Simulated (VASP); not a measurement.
Output of a VASP run:

OUTCAR:
```
 ion  position               nearest neighbor table
   1  0.667  0.333  0.414-   3 2.66   3 2.66   3 2.66
   2  0.333  0.667  0.586-   3 2.66   3 2.66   3 2.66
   3  0.000  0.000  0.500-   1 2.66   2 2.66   1 2.66   2 2.66   1 2.66   2 2.66
  LATTYP: Found a hexagonal cell.
 ALAT       =     3.7125277019
 C/A-ratio  =     4.9327838255
 Subroutine PRICEL returns:
 Original cell was already a primitive cell.
 Subroutine GETGRP returns: Found 12 space group operations
The static configuration has the point symmetry D_3d.
The dynamic configuration has the point symmetry D_3d.
 Subroutine INISYM returns: Found 12 space group operations
 Subroutine IBZKPT returns following result:
 Found     19 irreducible k-points:

 Following reciprocal coordinates:
            Coordinates               Weight
  0.000000  0.000000  0.000000      1.000000
  0.083333 -0.000000  0.000000      6.000000
  0.166667 -0.000000  0.000000      6.000000
  0.250000 -0.000000  0.000000      6.000000
  0.333333 -0.000000  0.000000      6.000000
  0.416667 -0.000000  0.000000      6.000000
  0.500000 -0.000000  0.000000      3.000000
  0.083333  0.083333  0.000000      6.000000
  0.166667  0.083333  0.000000     12.000000
  0.250000  0.083333  0.000000     12.000000
  0.333333  0.083333  0.000000     12.000000
  0.416667  0.083333  0.000000     12.000000
  0.166667  0.166667  0.000000      6.000000
  0.250000  0.166667  0.000000     12.000000
  0.333333  0.166667  0.000000     12.000000
  0.416667  0.166667  0.000000      6.000000
  0.250000  0.250000  0.000000      6.000000
  0.333333  0.250000  0.000000     12.000000
  0.333333  0.333333  0.000000      2.000000
   k-points           NKPTS =     19   k-points in BZ     NKDIM =     19   number of bands    NBANDS=     16
   number of dos      NEDOS =    301   number of ions     NIONS =      3
   total plane-waves  NPLWV =  29160
   dimension x,y,z NGX =    18 NGY =   18 NGZ =   90
   dimension x,y,z NGXF=    36 NGYF=   36 NGZF=  180
   ions per type =               2   1
   PREC   = normal    normal or accurate (medium, high low for compatibility)
   ISTART =      1    job   : 0-new  1-cont  2-samecut
   ICHARG =      0    charge: 1-file 2-atom 10-const
   ISPIN  =      1    spin polarized calculation?
   LNONCOLLINEAR =      F non collinear calculations
   LSORBIT =      F    spin-orbit coupling
   INIWAV =      1    electr: 0-lowe 1-rand  2-diag
   ENCUT  =  400.0 eV  29.40 Ry    5.42 a.u.   6.05  6.05 29.86*2*pi/ulx,y,z
   NELM   =    100;   NELMIN=  4; NELMDL=  0     # of ELM steps
   EDIFF  = 0.1E-05   stopping-criterion for ELM
   LREAL  =      F    real-space projection
   NLSPLINE    = F    spline interpolate recip. space projectors
   LMAXMIX     =    4 max onsite mixed and CHGCAR
   VOSKOWN=      0    Vosko Wilk Nusair interpolation
   EDIFFG = 0.1E-04   stopping-criterion for IOM
   NSW    =      0    number of steps for IOM
   NBLOCK =      1;   KBLOCK =      1    inner block; outer block
   IBRION =     -1    ionic relax: 0-MD 1-quasi-New 2-CG
   NFREE  =      0    steps in history (QN), initial steepest desc. (CG)
   ISIF   =      2    stress and relaxation
   ISYM   =      2    0-nonsym 1-usesym 2-fastsym
   TEIN   =    0.0    initial temperature
   TEBEG  =    0.0;   TEEND  =   0.0 temperature during run
   SMASS  =  -3.00    Nose mass-parameter (am)
   PSTRESS=    0.0 pullay stress
   NELECT =      24.0000    total number of electrons
   EFERMI =   0.00;   METHOD = LEGACY
   ISMEAR =     0;   SIGMA  =   0.05  broadening in eV -4-tet -1-fermi 0-gaus
   IALGO  =     38    algorithm
   LDIAG  =      T    sub-space diagonalisation (order eigenvalues)
   IMIX   =      4    mixing-type and parameters
     AMIX     =   0.40;   BMIX     =  1.00
     AMIX_MAG =   1.60;   BMIX_MAG =  1.00
     AMIN     =   0.10
   GGA     = CA    functional components
   VOSKOWN =     0    Vosko Wilk Nusair interpolation
   LHFCALC =     F    Hartree Fock is set to
...
```

### OSZICAR
```
       N       E                     dE             d eps       ncg     rms          rms(c)
DAV:   1    -0.214752081836E+02   -0.21475E+02   -0.26920E-03   616   0.887E-01    0.178E-03
DAV:   2    -0.214752082284E+02   -0.44808E-07   -0.32064E-07   560   0.549E-03    0.115E-03
DAV:   3    -0.214752082401E+02   -0.11664E-07   -0.48333E-08   336   0.215E-03    0.240E-04
DAV:   4    -0.214752082403E+02   -0.26967E-09   -0.12795E-08   320   0.993E-04
   1 F= -.21475208E+02 E0= -.21475208E+02  d E =-.583337E-06
```

**OUTCAR**
```
------------------------ aborting loop because EDIFF is reached ----------------------------------------
  FORCE on cell =-STRESS in cart. coord.  units (eV):
  Direction    XX          YY          ZZ          XY          YZ          ZX
  --------------------------------------------------------------------------------------
  Total       -0.0184263     -0.0184263      0.0273802     -0.0000000      0.0000000      0.0000000
  in kB       -0.1350572     -0.1350573      0.2006849     -0.0000000      0.0000000      0.0000000
  external PRESSURE =      -0.0231432 kB  Pullay stress =       0.0000000 kB
  volume of cell :      218.59
      direct lattice vectors                 reciprocal lattice vectors
     3.712527702  0.000000000  0.000000000     0.269358259  0.155514051  0.000000000
    -1.856263851  3.215143553  0.000000000     0.000000000  0.311028103  0.000000000
     0.000000000  0.000000000 18.313096599     0.000000000  0.000000000  0.054605730
  FREE ENERGIE OF THE ION-ELECTRON SYSTEM (eV)
  ---------------------------------------------------
  free  energy   TOTEN  =       -21.4752082403 eV

  energy  without entropy=      -21.4752076570  energy(sigma->0) =      -21.47520795

 total charge

# of ion       s       p       d       tot
------------------------------------------
    1        1.467   2.414   0.030   3.911
    2        1.467   2.414   0.030   3.911
    3        2.178   6.016   1.526   9.719
--------------------------------------------------
tot          5.111  10.844   1.585  17.541
```
(Selected blocks of OUTCAR.)

File POSCAR:
```
ZrSe2 monolayer
1
    3.7125277019     0.0000000000    -0.0000000000
   -1.8562638509     3.2151435535     0.0000000000
   -0.0000000000    -0.0000000000    18.3130965995
Se Zr
2 1
Direct
  0.6666670000   0.3333330000   0.4143677140
  0.3333330000   0.6666670000   0.5856322860
  0.0000000000   0.0000000000   0.5000000000
```

### Question
Reconstruct the remaining input files.

### Answer
One answer among several that fit: the input of the run itself, LDA (Ceperley-Alder, Perdew-Zunger), plane waves, VASP's LDA PAW potentials (set 64).

File KPOINTS:
```
Automatic mesh
0
Gamma
12 12 1
0 0 0
```

**INCAR**
```
ALGO = Normal
EDIFF = 1E-6
ENCUT = 400
ISMEAR = 0
LASPH = T
LCHARG = F
LMAXMIX = 4
LORBIT = 11
LREAL = F
LVHAR = T
LWAVE = F
NELM = 100
NELMIN = 4
PREC = Normal
SIGMA = 0.05
SYSTEM = ZrSe2 monolayer
```

POTCAR, in this order: Se Zr_sv (LDA.64 set). Program: vasp_std. Read from the step before: WAVECAR.

The cell is a sheet with vacuum, built from ZrSe2 (1T layered).
